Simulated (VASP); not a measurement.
The cell holds one Bi2Se3 (tetradymite) monolayer, with vacuum along c. Ionisation potential and electron affinity count from the cell's own band edges, surface states included.

```yaml
crystal:
  lattice:
    - [4.07890, 0.00000, 0.00000]
    - [-2.03945, 3.53243, 0.00000]
    - [0.00000, 0.00000, 22.72526]
  atoms:
    - { symbol: Bi, position: [0.33333, 0.66667, 0.41602] }
    - { symbol: Bi, position: [0.00000, 0.00000, 0.58398] }
    - { symbol: Se, position: [0.00000, 0.00000, 0.34744] }
    - { symbol: Se, position: [0.66667, 0.33333, 0.50000] }
    - { symbol: Se, position: [0.33333, 0.66667, 0.65256] }
```

All values below come from LDA (Ceperley-Alder, Perdew-Zunger), VASP's LDA PAW potentials (set 64) (plane waves; VASP). Run with 400 eV cut-off, 12×12×1 Γ-centred mesh, Gaussian smearing of 0.050 eV, potentials Bi_d Se. Spin–orbit coupling, which shifts the band edges of bismuth compounds markedly, is left out.

Predict its energy to cut it from the bulk, per area, ionisation potential, electron affinity.

The energy to cut it from the bulk, per area is 16.8 meV/Å² and the ionisation potential is 6.10 eV. The electron affinity is 5.31 eV.

The cell is a sheet with vacuum, built from Bi2Se3 (tetradymite).
